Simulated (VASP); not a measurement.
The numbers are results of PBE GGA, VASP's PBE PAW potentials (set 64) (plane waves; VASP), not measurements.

The input files of a VASP run:

### INCAR
```
ALGO = Normal
EDIFF = 1E-6
ENCUT = 400
GGA = PE
ISIF = 2
ISMEAR = 0
LASPH = .True.
LCHARG = .False.
LMAXMIX = 6
LREAL = .False.
LWAVE = .False.
NELM = 100
PREC = Accurate
SIGMA = 0.01
SYSTEM = KTaO3
```

POSCAR:
```
KTaO3
1
    3.9481400000     0.0000000000     0.0000000000
    0.0000000000     3.9481400000     0.0000000000
    0.0000000000     0.0000000000     3.9481400000
K Ta O
1 1 3
Direct
  0.5000000000   0.5000000000   0.5000000000
  0.0000000000   0.0000000000   0.0000000000
  0.0000000000   0.5000000000   0.0000000000
  0.5000000000   0.0000000000   0.0000000000
  0.0000000000   0.0000000000   0.5000000000
```

### KPOINTS
```
Automatic mesh
0
Gamma
7 7 7
0 0 0
```

POTCAR, in this order: K_sv Ta_pv O (PBE.64 set). Program: vasp_std.

The resulting files:

**OUTCAR**
```
 ion  position               nearest neighbor table
   1  0.500  0.500  0.500-   3 2.79   4 2.79   5 2.79   3 2.79   4 2.79   4 2.79   5 2.79   4 2.79
                             3 2.79   5 2.79   3 2.79   5 2.79   2 3.42   2 3.42   2 3.42   2 3.42
   2  0.000  0.000  0.000-   3 1.97   4 1.97   5 1.97   5 1.97   3 1.97   4 1.97   1 3.42   1 3.42
                             1 3.42   1 3.42   1 3.42   1 3.42   1 3.42   1 3.42
   3  0.000  0.500  0.000-   2 1.97   2 1.97   1 2.79   1 2.79   1 2.79   1 2.79
   4  0.500  0.000  0.000-   2 1.97   2 1.97   1 2.79   1 2.79   1 2.79   1 2.79
   5  0.000  0.000  0.500-   2 1.97   2 1.97   1 2.79   1 2.79   1 2.79   1 2.79
  LATTYP: Found a simple cubic cell.
 ALAT       =     3.9481400000
 Subroutine PRICEL returns:
 Original cell was already a primitive cell.
 Subroutine GETGRP returns: Found 48 space group operations
The static configuration has the point symmetry O_h .
The dynamic configuration has the point symmetry O_h .
 Subroutine INISYM returns: Found 48 space group operations
 Subroutine IBZKPT returns following result:
 Found     20 irreducible k-points:

 Following reciprocal coordinates:
            Coordinates               Weight
  0.000000  0.000000  0.000000      1.000000
  0.142857  0.000000  0.000000      6.000000
  0.285714  0.000000  0.000000      6.000000
  0.428571  0.000000  0.000000      6.000000
  0.142857  0.142857  0.000000     12.000000
  0.285714  0.142857  0.000000     24.000000
  0.428571  0.142857  0.000000     24.000000
  0.285714  0.285714  0.000000     12.000000
  0.428571  0.285714  0.000000     24.000000
  0.428571  0.428571  0.000000     12.000000
  0.142857  0.142857  0.142857      8.000000
  0.285714  0.142857  0.142857     24.000000
  0.428571  0.142857  0.142857     24.000000
  0.285714  0.285714  0.142857     24.000000
  0.428571  0.285714  0.142857     48.000000
  0.428571  0.428571  0.142857     24.000000
  0.285714  0.285714  0.285714      8.000000
  0.428571  0.285714  0.285714     24.000000
  0.428571  0.428571  0.285714     24.000000
  0.428571  0.428571  0.428571      8.000000
   k-points           NKPTS =     20   k-points in BZ     NKDIM =     20   number of bands    NBANDS=     23
   number of dos      NEDOS =    301   number of ions     NIONS =      5
   total plane-waves  NPLWV =  21952
   dimension x,y,z NGX =    28 NGY =   28 NGZ =   28
   dimension x,y,z NGXF=    56 NGYF=   56 NGZF=   56
   ions per type =               1   1   3
   PREC   = accura    normal or accurate (medium, high low for compatibility)
   ISTART =      0    job   : 0-new  1-cont  2-samecut
   ICHARG =      2    charge: 1-file 2-atom 10-const
   ISPIN  =      1    spin polarized calculation?
   LNONCOLLINEAR =      F non collinear calculations
   LSORBIT =      F    spin-orbit coupling
   INIWAV =      1    electr: 0-lowe 1-rand  2-diag
   ENCUT  =  400.0 eV  29.40 Ry    5.42 a.u.   6.44  6.44  6.44*2*pi/ulx,y,z
   NELM   =    100;   NELMIN=  2; NELMDL= -5     # of ELM steps
   EDIFF  = 0.1E-05   stopping-criterion for ELM
   LREAL  =      F    real-space projection
   NLSPLINE    = F    spline interpolate recip. space projectors
   LMAXMIX     =    6 max onsite mixed and CHGCAR
   VOSKOWN=      0    Vosko Wilk Nusair interpolation
   EDIFFG = 0.1E-04   stopping-criterion for IOM
   NSW    =      0    number of steps for IOM
   NBLOCK =      1;   KBLOCK =      1    inner block; outer block
   IBRION =     -1    ionic relax: 0-MD 1-quasi-New 2-CG
   NFREE  =      0    steps in history (QN), initial steepest desc. (CG)
   ISIF   =      2    stress and relaxation
   ISYM   =      2    0-nonsym 1-usesym 2-fastsym
   TEIN   =    0.0    initial temperature
   TEBEG  =    0.0;   TEEND  =   0.0 temperature during run
   SMASS  =  -3.00    Nose mass-parameter (am)
   PSTRESS=    0.0 pullay stress
   NELECT =      38.0000    total number of electrons
   EFERMI =   0.00;   METHOD = LEGACY
   ISMEAR =     0;   SIGMA  =   0.01  broadening in eV -4-tet -1-fermi 0-gaus
...
```

OSZICAR:
```
       N       E                     dE             d eps       ncg     rms          rms(c)
DAV:   1     0.288793826776E+03    0.28879E+03   -0.18689E+04   928   0.136E+03
DAV:   2    -0.332245423706E+02   -0.32202E+03   -0.31650E+03  1142   0.412E+02
DAV:   3    -0.490075994315E+02   -0.15783E+02   -0.15743E+02  1398   0.917E+01
DAV:   4    -0.493061795889E+02   -0.29858E+00   -0.29832E+00  1382   0.935E+00
DAV:   5    -0.493086973819E+02   -0.25178E-02   -0.25177E-02  1278   0.800E-01    0.382E+01
DAV:   6    -0.411236406266E+02    0.81851E+01   -0.40491E+01  1133   0.458E+01    0.155E+01
DAV:   7    -0.410292281279E+02    0.94412E-01   -0.18881E+00  1210   0.932E+00    0.966E+00
DAV:   8    -0.409854814691E+02    0.43747E-01   -0.31204E-01  1243   0.477E+00    0.130E+00
DAV:   9    -0.409800329645E+02    0.54485E-02   -0.28773E-02  1225   0.111E+00    0.220E-01
DAV:  10    -0.409798191323E+02    0.21383E-03   -0.51232E-03  1264   0.577E-01    0.588E-02
DAV:  11    -0.409798571183E+02   -0.37986E-04   -0.39229E-04  1292   0.160E-01    0.405E-02
DAV:  12    -0.409798812005E+02   -0.24082E-04   -0.68355E-05  1373   0.640E-02    0.113E-02
DAV:  13    -0.409798806550E+02    0.54552E-06   -0.67375E-06  1203   0.204E-02
   1 F= -.40979881E+02 E0= -.40979881E+02  d E =-.311070E-93
```

OUTCAR:
```
------------------------ aborting loop because EDIFF is reached ----------------------------------------
  FORCE on cell =-STRESS in cart. coord.  units (eV):
  Direction    XX          YY          ZZ          XY          YZ          ZX
  --------------------------------------------------------------------------------------
  Total        3.2300954      3.2300954      3.2300954     -0.0000000     -0.0000000      0.0000000
  in kB       84.0907630     84.0907630     84.0907630     -0.0000000     -0.0000000      0.0000000
  external PRESSURE =      84.0907630 kB  Pullay stress =       0.0000000 kB
  volume of cell :       61.54
      direct lattice vectors                 reciprocal lattice vectors
     3.948140000  0.000000000  0.000000000     0.253283825  0.000000000  0.000000000
     0.000000000  3.948140000  0.000000000     0.000000000  0.253283825  0.000000000
     0.000000000  0.000000000  3.948140000     0.000000000  0.000000000  0.253283825
 POSITION                                       TOTAL-FORCE (eV/Angst)
 -----------------------------------------------------------------------------------
      1.97407      1.97407      1.97407         0.000000      0.000000      0.000000
      0.00000      0.00000      0.00000         0.000000      0.000000      0.000000
      0.00000      1.97407      0.00000         0.000000      0.000000      0.000000
      1.97407      0.00000      0.00000         0.000000      0.000000      0.000000
      0.00000      0.00000      1.97407         0.000000      0.000000      0.000000
 -----------------------------------------------------------------------------------
    total drift:                                0.000000      0.000000     -0.000000
  FREE ENERGIE OF THE ION-ELECTRON SYSTEM (eV)
  ---------------------------------------------------
  free  energy   TOTEN  =       -40.9798806550 eV

  energy  without entropy=      -40.9798806550  energy(sigma->0) =      -40.97988065
```
(Selected blocks of OUTCAR.)

At this cut-off the stress carries a Pulay error, which pulls relaxed volumes low.

The structure comes from a computed database's KTaO3 entry; how it stands against other phases isn't given here. The cell was scaled from that entry's and not relaxed: it is compressed, hence the large positive pressure.
